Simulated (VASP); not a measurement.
Method: PBE GGA, VASP's PBE PAW potentials (set 64) (plane waves; VASP 6.6.1).

A VASP calculation is set up with these files.

### POSCAR
```
Ge(111) with 4 NH2
1
    8.1458700000     0.0000000000     0.0000000000
   -4.0729350000     7.0545300000     0.0000000000
    0.0000000000     0.0000000000    29.7279970000
Ge H N
32 12 4
Direct
  0.0005005268   0.0007329100   0.3067383477
  0.1674382753   0.3341407633   0.3333714331
  0.1667149124   0.3333749414   0.4170994780
  0.3333111455   0.1667049544   0.4451865518
  0.3366737471   0.1701315889   0.5291304511
  0.0031724309   0.0035128966   0.5571997110
  0.9954163462   0.9974943078   0.6409955433
  0.1619442457   0.3305813560   0.6685217206
  0.0005005268   0.5007329100   0.3067383477
  0.1674382753   0.8341407633   0.3333714331
  0.1667149124   0.8333749414   0.4170994780
  0.3333111455   0.6667049544   0.4451865518
  0.3366737471   0.6701315889   0.5291304511
  0.0031724309   0.5035128966   0.5571997110
  0.9954163462   0.4974943078   0.6409955433
  0.1619442457   0.8305813560   0.6685217206
  0.5005005268   0.0007329100   0.3067383477
  0.6674382753   0.3341407633   0.3333714331
  0.6667149124   0.3333749414   0.4170994780
  0.8333111455   0.1667049544   0.4451865518
  0.8366737471   0.1701315889   0.5291304511
  0.5031724309   0.0035128966   0.5571997110
  0.4954163462   0.9974943078   0.6409955433
  0.6619442457   0.3305813560   0.6685217206
  0.5005005268   0.5007329100   0.3067383477
  0.6674382753   0.8341407633   0.3333714331
  0.6667149124   0.8333749414   0.4170994780
  0.8333111455   0.6667049544   0.4451865518
  0.8366737471   0.6701315889   0.5291304511
  0.5031724309   0.5035128966   0.5571997110
  0.4954163462   0.4974943078   0.6409955433
  0.6619442457   0.8305813560   0.6685217206
  0.9999791207   0.0000724862   0.2539652042
  0.9999791207   0.5000724862   0.2539652042
  0.4999791207   0.0000724862   0.2539652042
  0.4999791207   0.5000724862   0.2539652042
  0.1285222518   0.9184065739   0.7457207027
  0.0823273583   0.6997039066   0.7450154858
  0.1285222518   0.4184065739   0.7457207027
  0.0823273583   0.1997039066   0.7450154858
  0.6285222518   0.9184065739   0.7457207027
  0.5823273583   0.6997039066   0.7450154858
  0.6285222518   0.4184065739   0.7457207027
  0.5823273583   0.1997039066   0.7450154858
  0.1757606391   0.8325363149   0.7330643707
  0.1757606391   0.3325363149   0.7330643707
  0.6757606391   0.8325363149   0.7330643707
  0.6757606391   0.3325363149   0.7330643707
```

### INCAR
```
# general
SYSTEM =Ge(111) with 4 NH2
PREC   =Normal
ENCUT  =450
LREAL  =Auto   # projection in real space or not
LASPH  =.TRUE.   # aspherical one-centre terms
SYMPREC=1E-4

# electronic loop
EDIFF  =1E-6
NELM   =100
NELMIN =4
ALGO   =Normal
LMAXMIX=4   # l cut-off of mixed one-centre charges

# smearing
ISMEAR =0   # Gaussian
SIGMA  =0.05   # width (eV)

# functional
GGA    =PE

# output
LWAVE  =.FALSE.
LCHARG =.FALSE.
LORBIT =11
LVHAR  =.TRUE.

# other
LDIPOL =.TRUE.
IDIPOL =3
DIPOL  =0.5 0.5 0.5
```

File KPOINTS:
```
Automatic
0
G
  4 4 1
0 0 0
```

POTCAR, in this order: Ge H N (PBE.64 set). Program: vasp_std. Read from the step before: WAVECAR.

The run wrote:

**OSZICAR**
```
       N       E                     dE             d eps       ncg     rms          rms(c)
DAV:   1    -0.218468337555E+03   -0.21847E+03   -0.25597E-05  2752   0.399E-02    0.598E-03
DAV:   2    -0.218468326355E+03    0.11200E-04   -0.29342E-05  2592   0.496E-02    0.338E-03
DAV:   3    -0.218468324261E+03    0.20938E-05   -0.26383E-06  2062   0.161E-02    0.130E-03
DAV:   4    -0.218468324297E+03   -0.35709E-07   -0.22036E-06  1943   0.423E-03
   1 F= -.21846832E+03 E0= -.21846771E+03  d E =-.122981E-02
```

File OUTCAR:
```
------------------------ aborting loop because EDIFF is reached ----------------------------------------
  FORCE on cell =-STRESS in cart. coord.  units (eV):
  Direction    XX          YY          ZZ          XY          YZ          ZX
  --------------------------------------------------------------------------------------
  Total        1.9774600      1.7266645     -0.9322965     -0.8849207     -0.1721643      0.1026623
  in kB        1.8545865      1.6193746     -0.8743664     -0.8299343     -0.1614666      0.0962832
  external PRESSURE =       0.8665316 kB  Pullay stress =       0.0000000 kB
  volume of cell :     1708.33
      direct lattice vectors                 reciprocal lattice vectors
     8.145870000  0.000000000  0.000000000     0.122761596  0.070876444  0.000000000
    -4.072935000  7.054530000  0.000000000     0.000000000  0.141752888  0.000000000
     0.000000000  0.000000000 29.727997000     0.000000000  0.000000000  0.033638324
 POSITION                                       TOTAL-FORCE (eV/Angst)
 -----------------------------------------------------------------------------------
      0.00109      0.00517      9.11872         0.025898      0.028171     -0.004241
      0.00300      2.35721      9.91046        -0.012649      0.005687      0.025366
      0.00022      2.35180     12.39953        -0.002291     -0.001527     -0.010097
      2.03613      1.17603     13.23450         0.005668      0.010926      0.048372
      2.04957      1.20020     15.72999        -0.013062     -0.011428     -0.019067
      0.01153      0.02478     16.56443         0.019236     -0.006512     -0.009855
      4.04580      7.03685     19.05551        -0.010432      0.011679      0.035906
     -0.02726      2.33210     19.87381        -0.011336     -0.020497     -0.002405
     -2.03538      3.53244      9.11872         0.025898      0.028171     -0.004241
     -2.03347      5.88447      9.91046        -0.012649      0.005687      0.025366
     -2.03624      5.87907     12.39953        -0.002291     -0.001527     -0.010097
     -0.00034      4.70329     13.23450         0.005668      0.010926      0.048372
      0.01310      4.72746     15.72999        -0.013062     -0.011428     -0.019067
     -2.02493      3.55205     16.56443         0.019236     -0.006512     -0.009855
      6.08227      3.50959     19.05551        -0.010432      0.011679      0.035906
     -2.06373      5.85936     19.87381        -0.011336     -0.020497     -0.002405
      4.07403      0.00517      9.11872         0.025898      0.028171     -0.004241
      4.07593      2.35721      9.91046        -0.012649      0.005687      0.025366
      4.07316      2.35180     12.39953        -0.002291     -0.001527     -0.010097
      6.10907      1.17603     13.23450         0.005668      0.010926      0.048372
      6.12250      1.20020     15.72999        -0.013062     -0.011428     -0.019067
      4.08447      0.02478     16.56443         0.019236     -0.006512     -0.009855
     -0.02713      7.03685     19.05551        -0.010432      0.011679      0.035906
      4.04568      2.33210     19.87381        -0.011336     -0.020497     -0.002405
      2.03756      3.53244      9.11872         0.025898      0.028171     -0.004241
      2.03946      5.88447      9.91046        -0.012649      0.005687      0.025366
      2.03669      5.87907     12.39953        -0.002291     -0.001527     -0.010097
      4.07260      4.70329     13.23450         0.005668      0.010926      0.048372
      4.08603      4.72746     15.72999        -0.013062     -0.011428     -0.019067
      2.04800      3.55205     16.56443         0.019236     -0.006512     -0.009855
      2.00934      3.50959     19.05551        -0.010432      0.011679      0.035906
      2.00921      5.85936     19.87381        -0.011336     -0.020497     -0.002405
      8.14540      0.00051      7.54988         0.000620      0.000119     -0.005461
      6.10894      3.52778      7.54988         0.000620      0.000119     -0.005461
      4.07247      0.00051      7.54988         0.000620      0.000119     -0.005461
      2.03600      3.52778      7.54988         0.000620      0.000119     -0.005461
     -2.69368      6.47893     22.16878         0.009113      0.021994      0.006043
     -2.17922      4.93608     22.14782        -0.024072      0.034374     -0.034173
     -0.65722      2.95166     22.16878         0.009113      0.021994      0.006043
     -0.14275      1.40882     22.14782        -0.024072      0.034374     -0.034173
      1.37925      6.47893     22.16878         0.009113      0.021994      0.006043
      1.89371      4.93608     22.14782        -0.024072      0.034374     -0.034173
      3.41572      2.95166     22.16878         0.009113      0.021994      0.006043
      3.93018      1.40882     22.14782        -0.024072      0.034374     -0.034173
     -1.95914      5.87315     21.79254         0.013308     -0.072985     -0.030389
      0.07732      2.34589     21.79254         0.013308     -0.072985     -0.030389
      2.11379      5.87315     21.79254         0.013308     -0.072985     -0.030389
      4.15026      2.34589     21.79254         0.013308     -0.072985     -0.030389
 -----------------------------------------------------------------------------------
    total drift:                               -0.001052      0.172463      0.125787
  FREE ENERGIE OF THE ION-ELECTRON SYSTEM (eV)
  ---------------------------------------------------
  free  energy   TOTEN  =      -218.4683242968 eV

  energy  without entropy=     -218.4670944858  energy(sigma->0) =     -218.46770939

 total charge

# of ion       s       p       d       tot
------------------------------------------
    1        1.109   1.284   0.068   2.461
    2        1.123   1.235   0.055   2.412
    3        1.129   1.215   0.055   2.399
    4        1.132   1.210   0.055   2.396
    5        1.132   1.209   0.055   2.396
    6        1.131   1.211   0.055   2.397
    7        1.133   1.238   0.052   2.423
    8        1.108   1.213   0.102   2.423
    9        1.109   1.284   0.068   2.461
   10        1.123   1.235   0.055   2.412
   11        1.129   1.215   0.055   2.399
   12        1.132   1.210   0.055   2.396
   13        1.132   1.209   0.055   2.396
   14        1.131   1.211   0.055   2.397
   15        1.133   1.238   0.052   2.423
   16        1.108   1.213   0.102   2.423
   17        1.109   1.284   0.068   2.461
   18        1.123   1.235   0.055   2.412
   19        1.129   1.215   0.055   2.399
   20        1.132   1.210   0.055   2.396
   21        1.132   1.209   0.055   2.396
   22        1.131   1.211   0.055   2.397
   23        1.133   1.238   0.052   2.423
   24        1.108   1.213   0.102   2.423
   25        1.109   1.284   0.068   2.461
   26        1.123   1.235   0.055   2.412
   27        1.129   1.215   0.055   2.399
   28        1.132   1.210   0.055   2.396
   29        1.132   1.209   0.055   2.396
   30        1.131   1.211   0.055   2.397
   31        1.133   1.238   0.052   2.423
   32        1.108   1.213   0.102   2.423
   33        0.528   0.011   0.000   0.539
   34        0.528   0.011   0.000   0.539
   35        0.528   0.011   0.000   0.539
   36        0.528   0.011   0.000   0.539
...
```
(Selected blocks of OUTCAR.)

This is a single-point run: the electronic loop converged, and the atoms and cell were held fixed. Forces of up to 0.08 eV/Å remain, so the geometry is not fully relaxed at these settings.

The cell is a thin slab with vacuum, built from Ge (diamond).
